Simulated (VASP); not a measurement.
## A slab model of Ti2CS2 MXene bilayer, AB

How does Ti2CS2 MXene bilayer, AB behave as a surface?

Calculated with VASP 6.6.1; PBE with D3(BJ), no spin polarisation; plane waves and PAW (S, Ti, C).

## Step 1: Starting point

The cell holds 10 atoms: 4 S, 4 Ti and 2 C. Cell: a = 3.100 Å, b = 3.100 Å, c = 32.817 Å, α = 90.0°, β = 90.0°, γ = 120.0°. Vacuum lies along c.

## Step 2: Relaxing the slab

The sheet's cell relaxes in its plane with the atoms, while the vacuum is kept.

Contents of INCAR:

```
SYSTEM = Ti2CS2
PREC = Normal
ENCUT = 520
EDIFF = 1E-05
NELM = 120
ISMEAR = -1
SIGMA = 0.05
LREAL = .FALSE.
ALGO = Fast
GGA = PE
IVDW = 12
NBANDS = 34
LASPH = .TRUE.
LORBIT = 11
LWAVE = .FALSE.
LCHARG = .FALSE.
KPAR = 4
IBRION = 2
NSW = 40
ISIF = 3
EDIFFG = -0.02
POTIM = 0.4
IDIPOL = 3
LDIPOL = .TRUE.
DIPOL = 0.5 0.5 0.5
LATTICE_CONSTRAINTS = .TRUE. .TRUE. .FALSE.
```

Contents of POSCAR:

```
Ti2CS2
1.0
    3.1002400000      0.0000000000      0.0000000000
   -1.5501200000      2.6848865978      0.0000000000
    0.0000000000      0.0000000000     32.8169840333
S Ti C
4 4 2
Direct
    0.3333333333      0.6666666667      0.2742482365
    0.6666666667      0.3333333333      0.4542919606
    0.6666666667      0.3333333333      0.5457080394
    0.0000000000      0.0000000000      0.7257517635
    0.6666666667      0.3333333333      0.3269945188
    0.3333333333      0.6666666667      0.4015456784
    0.0000000000      0.0000000000      0.5984543216
    0.6666666667      0.3333333333      0.6730054812
    0.0000000000      0.0000000000      0.3642700986
    0.3333333333      0.6666666667      0.6357299014
```

Contents of KPOINTS:

```
Automatic mesh
0
Gamma
12 12 1
0 0 0
```

Potentials, in the order of the species: S, Ti and C (PBE family, release 64).

Run with:

```sh
$ mpirun -np 4 vasp_std
```

The log of the run:

```text
[banner, memory and clock lines left out]
running    4 mpi-ranks, on    1 nodes
 distrk:  each k-point on    1 cores,    4 groups
 distr:  one band on    1 cores,    1 groups

 POSCAR found type information on POSCAR S TiC
 POSCAR found :  3 types and      10 ions
 LDA part: xc-table for (Slater+PW92), standard interpolation
 POSCAR, INCAR and KPOINTS ok, starting setup
 FFT: planning ... GRIDC
 FFT: planning ... GRID_SOFT
 FFT: planning ... GRID
 WAVECAR not read
 entering main loop
       N       E                     dE             d eps       ncg     rms          rms(c)
DAV:   1     0.449916691841E+03    0.44992E+03   -0.17266E+04  1292   0.117E+03
DAV:   2     0.113704393534E+02   -0.43855E+03   -0.41570E+03  1436   0.264E+02
DAV:   3    -0.880506909983E+02   -0.99421E+02   -0.94807E+02  2104   0.124E+02
DAV:   4    -0.924968802086E+02   -0.44462E+01   -0.43767E+01  1632   0.302E+01
DAV:   5    -0.926235363313E+02   -0.12666E+00   -0.12630E+00  1760   0.547E+00    0.420E+01
RMM:   6    -0.777658371460E+02    0.14858E+02   -0.10790E+02  1347   0.498E+01    0.112E+01
RMM:   7    -0.765693969953E+02    0.11964E+01   -0.25972E+01  1300   0.332E+01    0.165E+01
RMM:   8    -0.753281169307E+02    0.12413E+01   -0.56016E+00  1317   0.127E+01    0.529E+00
RMM:   9    -0.754339785376E+02   -0.10586E+00   -0.26905E+00  1350   0.590E+00    0.235E+00
RMM:  10    -0.753057469460E+02    0.12823E+00   -0.54105E-01  1351   0.388E+00    0.167E+00
RMM:  11    -0.752904750180E+02    0.15272E-01   -0.15273E-01  1426   0.159E+00    0.942E-01
RMM:  12    -0.752801727275E+02    0.10302E-01   -0.41847E-02  1300   0.101E+00    0.699E-01
RMM:  13    -0.752805369865E+02   -0.36426E-03   -0.25150E-02  1352   0.659E-01    0.287E-01
RMM:  14    -0.752800856741E+02    0.45131E-03   -0.42931E-03  1326   0.375E-01    0.295E-01
RMM:  15    -0.752799495148E+02    0.13616E-03   -0.16943E-03  1372   0.174E-01    0.284E-01
RMM:  16    -0.752803603093E+02   -0.41079E-03   -0.64924E-04  1312   0.120E-01    0.163E-01
RMM:  17    -0.752800447754E+02    0.31553E-03   -0.13080E-03  1336   0.151E-01    0.489E-02
RMM:  18    -0.752801044413E+02   -0.59666E-04   -0.68538E-04  1340   0.774E-02    0.314E-02
RMM:  19    -0.752801716699E+02   -0.67229E-04   -0.61542E-05  1134   0.425E-02    0.252E-02
RMM:  20    -0.752806440144E+02   -0.47234E-03   -0.13245E-04  1302   0.536E-02    0.595E-02
RMM:  21    -0.752807573677E+02   -0.11335E-03   -0.13323E-04  1276   0.653E-02    0.304E-02
RMM:  22    -0.752808324923E+02   -0.75125E-04   -0.84390E-05  1209   0.293E-02    0.225E-02
RMM:  23    -0.752808720356E+02   -0.39543E-04   -0.22625E-05   923   0.181E-02    0.128E-02
RMM:  24    -0.752808988161E+02   -0.26780E-04   -0.90992E-06   826   0.117E-02    0.194E-02
RMM:  25    -0.752809026303E+02   -0.38143E-05   -0.57460E-06   809   0.138E-02
   1 F= -.79117534E+02 E0= -.79100423E+02  d E =-.791175E+02
 curvature:   0.00 expect dE= 0.000E+00 dE for cont linesearch  0.000E+00
 trial: gam= 0.00000 g(F)=  0.630E+00 g(S)=  0.376E-03 ort = 0.000E+00 (trialstep = 0.100E+01)
 search vector abs. value=  0.630E+00
 bond charge predicted
       N       E                     dE             d eps       ncg     rms          rms(c)
DAV:   1    -0.755454484532E+02   -0.26455E+00   -0.26014E+01  1320   0.195E+01    0.436E+00
RMM:   2    -0.756387622469E+02   -0.93314E-01   -0.13172E+00  1295   0.668E+00    0.182E+00
RMM:   3    -0.756615999146E+02   -0.22838E-01   -0.29197E-01  1349   0.315E+00    0.993E-01
RMM:   4    -0.756619569007E+02   -0.35699E-03   -0.86282E-02  1296   0.190E+00    0.117E+00
RMM:   5    -0.756569528967E+02    0.50040E-02   -0.24585E-02  1299   0.110E+00    0.468E-01
RMM:   6    -0.756573764104E+02   -0.42351E-03   -0.12439E-02  1317   0.564E-01    0.238E-01
RMM:   7    -0.756563351167E+02    0.10413E-02   -0.43514E-03  1332   0.389E-01    0.156E-01
RMM:   8    -0.756562210491E+02    0.11407E-03   -0.11249E-03  1390   0.171E-01    0.112E-01
RMM:   9    -0.756560820424E+02    0.13901E-03   -0.10982E-03  1293   0.126E-01    0.500E-02
RMM:  10    -0.756561432439E+02   -0.61202E-04   -0.77591E-04  1359   0.105E-01    0.572E-02
RMM:  11    -0.756560819681E+02    0.61276E-04   -0.13315E-04  1243   0.565E-02    0.177E-02
RMM:  12    -0.756560806684E+02    0.12997E-05   -0.93416E-05  1188   0.345E-02
   2 F= -.79509835E+02 E0= -.79498901E+02  d E =-.392302E+00
[... from here on, the cycles between the ionic steps are left out ...]
   3 F= -.79523582E+02 E0= -.79513707E+02  d E =-.406049E+00
   4 F= -.79660159E+02 E0= -.79651829E+02  d E =-.136577E+00
   5 F= -.79702027E+02 E0= -.79694985E+02  d E =-.178445E+00
   6 F= -.79765996E+02 E0= -.79758706E+02  d E =-.639695E-01
   7 F= -.79767290E+02 E0= -.79759952E+02  d E =-.652628E-01
   8 F= -.79767356E+02 E0= -.79760020E+02  d E =-.653290E-01
   9 F= -.79768142E+02 E0= -.79760927E+02  d E =-.786728E-03
  10 F= -.79768215E+02 E0= -.79761076E+02  d E =-.859511E-03
  11 F= -.79768275E+02 E0= -.79761290E+02  d E =-.594943E-04
 trial-energy change:   -0.000059  1 .order   -0.000090   -0.000450    0.000271
 step:   0.8859(harm=  0.8859)  dis= 0.00186  next Energy=   -79.768356 (dE=-0.141E-03)
 bond charge predicted
       N       E                     dE             d eps       ncg     rms          rms(c)
DAV:   1    -0.760040555015E+02   -0.21351E-03   -0.57298E-03  1404   0.305E-01    0.429E-02
RMM:   2    -0.760040766859E+02   -0.21184E-04   -0.27957E-04  1294   0.980E-02    0.226E-02
RMM:   3    -0.760040805341E+02   -0.38482E-05   -0.66013E-05  1239   0.497E-02
  12 F= -.79768336E+02 E0= -.79761294E+02  d E =-.120766E-03
 curvature:  -0.66 expect dE=-0.419E-04 dE for cont linesearch -0.931E-06
 trial: gam= 0.06779 g(F)=  0.505E-04 g(S)=  0.127E-04 ort = 0.258E-04 (trialstep = 0.131E+01)
 search vector abs. value=  0.689E-04
 reached required accuracy - stopping structural energy minimisation
```

Elapsed: 5.2 min, on 4 MPI ranks of AMD EPYC 7R43, shared host; peak memory 1.4 GiB.

The logs omit lines about the potential files and the build; timing stands in the text.

Parts of OUTCAR (step 2):

```text
ion  position               nearest neighbor table
   1  0.333  0.667  0.274-   5 2.49   5 2.49   5 2.49
   2  0.667  0.333  0.454-   6 2.49   6 2.49   6 2.49
   3  0.667  0.333  0.546-   7 2.49   7 2.49   7 2.49
   4  0.000  0.000  0.726-   8 2.49   8 2.49   8 2.49
   5  0.667  0.333  0.327-   9 2.17   9 2.17   9 2.17   1 2.49   1 2.49   1 2.49   6 3.03   6 3.03
                             6 3.03
   6  0.333  0.667  0.402-   9 2.17   9 2.17   9 2.17   2 2.49   2 2.49   2 2.49   5 3.03   5 3.03
                             5 3.03
   7  0.000  0.000  0.598-  10 2.17  10 2.17  10 2.17   3 2.49   3 2.49   3 2.49   8 3.03   8 3.03
                             8 3.03
   8  0.667  0.333  0.673-  10 2.17  10 2.17  10 2.17   4 2.49   4 2.49   4 2.49   7 3.03   7 3.03
                             7 3.03
   9  0.000  0.000  0.364-   6 2.17   5 2.17   6 2.17   5 2.17   6 2.17   5 2.17
  10  0.333  0.667  0.636-   8 2.17   7 2.17   8 2.17   7 2.17   7 2.17   8 2.17

  LATTYP: Found a hexagonal cell.
 ALAT       =     3.1002400000
 C/A-ratio  =    10.5853043743

 Subroutine GETGRP returns: Found 12 space group operations
 (whereof  6 operations were pure point group operations)

The static configuration has the point symmetry C_3v.
 The point group associated with its full space group is D_3d.

 Found     19 irreducible k-points:

   k-points           NKPTS =     19   k-points in BZ     NKDIM =     19   number of bands    NBANDS=     34

   dimension x,y,z NGX =    18 NGY =   18 NGZ =  192
   dimension x,y,z NGXF=    36 NGYF=   36 NGZF=  384

   ENCUT  =  520.0 eV  38.22 Ry    6.18 a.u.   5.76  5.76 61.02*2*pi/ulx,y,z

   NELECT =      48.0000    total number of electrons

 k-points in reciprocal lattice and weights: Automatic mesh
   0.00000000  0.00000000  0.00000000       0.007
   0.08333333  0.00000000  0.00000000       0.042
   0.16666667  0.00000000  0.00000000       0.042
   0.25000000  0.00000000  0.00000000       0.042
   0.33333333  0.00000000  0.00000000       0.042
   0.41666667  0.00000000  0.00000000       0.042
   0.50000000  0.00000000  0.00000000       0.021
   0.08333333  0.08333333  0.00000000       0.042
   0.16666667  0.08333333  0.00000000       0.083
[...]
0.33333333  0.25000000  0.00000000       0.083
   0.33333333  0.33333333  0.00000000       0.014

 Edisp (eV)   -3.76443

 dipolmoment           0.000000      0.000000      0.000000 electrons x Angstroem

 average (electrostatic) potential at core
       1 -91.5581       2 -91.6021       3 -91.6021       4 -91.5581       5 -30.2963
       6 -30.3121       7 -30.3121       8 -30.2963       9 -54.6193      10 -54.6193

 E-fermi :  -0.6777

 k-point     1 :       0.0000    0.0000    0.0000
  band No.  band energies     occupation
    ...
     16      -1.3988      2.00000
     17      -1.3988      2.00000
     18      -1.3844      2.00000
     19      -1.3844      2.00000
     20      -1.1461      1.99983
     21       0.1667      0.00000
     22       0.1667      0.00000
     23       0.1676      0.00000
     24       0.1676      0.00000
     25       0.2247      0.00000
    ...

 k-point     2 :       0.0833    0.0000    0.0000
  band No.  band energies     occupation
    ...
     16      -1.9787      2.00000
     17      -1.4168      2.00000
     18      -1.4005      2.00000
     19      -1.3177      1.99999
     20      -0.9329      1.98792
     21      -0.5596      0.17232
     22      -0.5257      0.09137
     23      -0.2811      0.00072
     24      -0.2680      0.00055
     25       0.1408      0.00000
    ...

 k-point     3 :       0.1667    0.0000    0.0000
  band No.  band energies     occupation
    ...
     20      -1.4991      2.00000
     21      -1.3701      2.00000
     22      -1.0073      1.99726
     23      -0.7545      1.64577
     24      -0.7364      1.52772
     25      -0.1546      0.00006
     26      -0.0742      0.00001
     27       0.9532      0.00000
     28       0.9647      0.00000
     29       1.0170      0.00000
    ...

 Edisp (eV)   -3.76426

  Total      -0.04062    -0.04062    -0.43225    -0.00000     0.00000     0.00000
  in kB      -0.22976    -0.22976    -2.44483    -0.00000     0.00000     0.00000
  external pressure =       -0.97 kB  Pullay stress =        0.00 kB

  energy-cutoff  :      520.00
  volume of cell :      283.27
      direct lattice vectors                 reciprocal lattice vectors
     3.157066991  0.000000000  0.000000000     0.316749693  0.182875521  0.000000000
    -1.578533495  2.734100215  0.000000000    -0.000000000  0.365751041  0.000000000
     0.000000000  0.000000000 32.816984033     0.000000000  0.000000000  0.030472026

 POSITION                                       TOTAL-FORCE (eV/Angst)
 -----------------------------------------------------------------------------------
     -0.00000      1.82273      9.18777        -0.000000      0.000000      0.004112
      1.57853      0.91137     14.70933         0.000000     -0.000000      0.006195
      1.57853      0.91137     18.10765        -0.000000      0.000000     -0.006195
      3.15707      0.00000     23.62921         0.000000     -0.000000     -0.004112
      1.57853      0.91137     10.74251         0.000000     -0.000000      0.017115
     -0.00000      1.82273     13.16174         0.000000      0.000000      0.006144
      0.00000      0.00000     19.65524         0.000000     -0.000000     -0.006144
      1.57853      0.91137     22.07448        -0.000000     -0.000000     -0.017115
      0.00000      0.00000     11.94919         0.000000     -0.000000      0.016377
     -0.00000      1.82273     20.86779        -0.000000      0.000000     -0.016377
 -----------------------------------------------------------------------------------
    total drift:                               -0.000000      0.000000      0.000000

  FREE ENERGIE OF THE ION-ELECTRON SYSTEM (eV)
  ---------------------------------------------------
  free  energy   TOTEN  =       -79.7683359343 eV

  energy  without entropy=      -79.7542529177  energy(sigma->0) =      -79.76129443

 reached required accuracy - stopping structural energy minimisation

 vacuum level on the upper side and lower side of the slab         5.310         5.310

 total charge
# of ion       s       p       d       tot
------------------------------------------
    1        1.369   2.346   0.000   3.716
    2        1.370   2.349   0.000   3.720
    3        1.370   2.349   0.000   3.720
    4        1.369   2.346   0.000   3.716
    5        0.485   0.870   2.653   4.008
    6        0.485   0.870   2.655   4.010
    7        0.485   0.870   2.655   4.010
    8        0.485   0.870   2.653   4.008
    9        0.896   1.478   0.000   2.374
   10        0.896   1.478   0.000   2.374
--------------------------------------------------
tot          9.211  15.826  10.616  35.653

[... 3 further parts left out ...]
```

CONTCAR:

```
Ti2CS2
   1.00000000000000
     3.1570669905504265    0.0000000000000000    0.0000000000000000
    -1.5785334952752132    2.7341002152357539    0.0000000000000000
     0.0000000000000000    0.0000000000000000   32.8169840333000025
  S               Ti              C
     4     4     2
Direct
     0.3333333332999970    0.6666666667000030    0.2799699662122018
     0.6666666667000030    0.3333333332999970    0.4482232349756626
     0.6666666667000030    0.3333333332999970    0.5517767650243374
     1.0000000000000000    0.0000000000000000    0.7200300337877981
     0.6666666667000030    0.3333333332999970    0.3273459595802630
     0.3333333332999970    0.6666666667000030    0.4010649767466494
     0.0000000000000000    0.0000000000000000    0.5989350232533508
     0.6666666667000030    0.3333333332999970    0.6726540404197370
     0.0000000000000000    0.0000000000000000    0.3641160891129959
     0.3333333332999970    0.6666666667000030    0.6358839108870042
```

This run has no spin polarisation, so a moment on Ti, if there is one, isn't seen. The data set Ti keeps the semicore shell frozen, which is cheaper and a little less accurate. The run keeps the 12 symmetry operations of its start, so it cannot find a distortion of lower symmetry.

The steps of the relaxation:

```
step  energy less that of the first step (eV)  largest force (eV/Å)  pressure (GPa)  volume (Å³)
   1                                   0.0000                1.8967           -2.56       273.16
   2                                  -0.3923                0.7413           -0.80       272.70
   3                                  -0.4060                0.7312           -0.31       272.59
   4                                  -0.5426                0.6209           -1.20       279.44
   5                                  -0.5845                0.5291           -1.88       285.38
   6                                  -0.6485                0.0910           -0.31       282.69
   7                                  -0.6498                0.0596           -0.08       282.33
   8                                  -0.6498                0.0491           -0.04       282.24
   9                                  -0.6506                0.0358           -0.09       282.87
  10                                  -0.6507                0.0445           -0.12       283.25
  11                                  -0.6507                0.0346           -0.06       283.28
  12                                  -0.6508                0.0171           -0.10       283.27
```

```
cell as run  before  after  change
      a (Å)   3.100  3.157  +1.8 %
      b (Å)   3.100  3.157  +1.8 %
```

The atoms that moved most (Å, along periodic axes as changes of fractional coordinates times the final cell, across vacuum about the mean position):

```
atom     dx     dy      dz  length
  S3  0.000  0.000   0.199   0.199
  S2  0.000  0.000  -0.199   0.199
  S4  0.000  0.000  -0.188   0.188
  S1  0.000  0.000   0.188   0.188
 Ti6  0.000  0.000  -0.016   0.016
 Ti7  0.000  0.000   0.016   0.016
 Ti8  0.000  0.000  -0.012   0.012
 Ti5  0.000  0.000   0.012   0.012
```

The relaxed structure:

```xyz
10
Lattice="3.1571 0.0000 0.0000 -1.5785 2.7341 0.0000 0.0000 0.0000 32.8170" Properties=species:S:1:pos:R:3
S     0.0000    1.8227    9.1878
S     1.5785    0.9114   14.7093
S     1.5785    0.9114   18.1076
S     0.0000    0.0000   23.6292
Ti    1.5785    0.9114   10.7425
Ti    0.0000    1.8227   13.1617
Ti    0.0000    0.0000   19.6552
Ti    1.5785    0.9114   22.0745
C     0.0000    0.0000   11.9492
C     0.0000    1.8227   20.8678
```

This step gave:

- electronic cycles: 112
- electrons: 48
- free energy (TOTEN): -79.7683 eV
- energy at zero smearing: -79.7613 eV
- Fermi energy: -0.6777 eV
- labelled metallic, from the levels on this mesh: yes
- dipole moment: 0, 0, 0 e·Å

The run ended after 12 ionic steps, 0.651 eV below its first step, once forces and stress met EDIFFG = -0.02.

Only the dipole across the slab is computed (IDIPOL = 3); zeros along the plane are no results.

(Continued in part 2 of 4.)

[Lines on the potential files, build, host, timing and source positions are cut from VASP's logs without a mark.]

[Logs are printed without paths, hosts, clocks, repeated set-up lines and the standing remarks that a program may print on its own settings, such as how far it seeks lower states.]

[Hosts, paths, dates, database ids (printed as entryN), source tags and the programs' standing remarks are cut or masked in the printed files.]

[In band tables of VASP the shares of atoms and orbitals are scaled to a sum of 1 inside the atoms' spheres.]

[Runs that stopped without an error message from VASP are left out.]
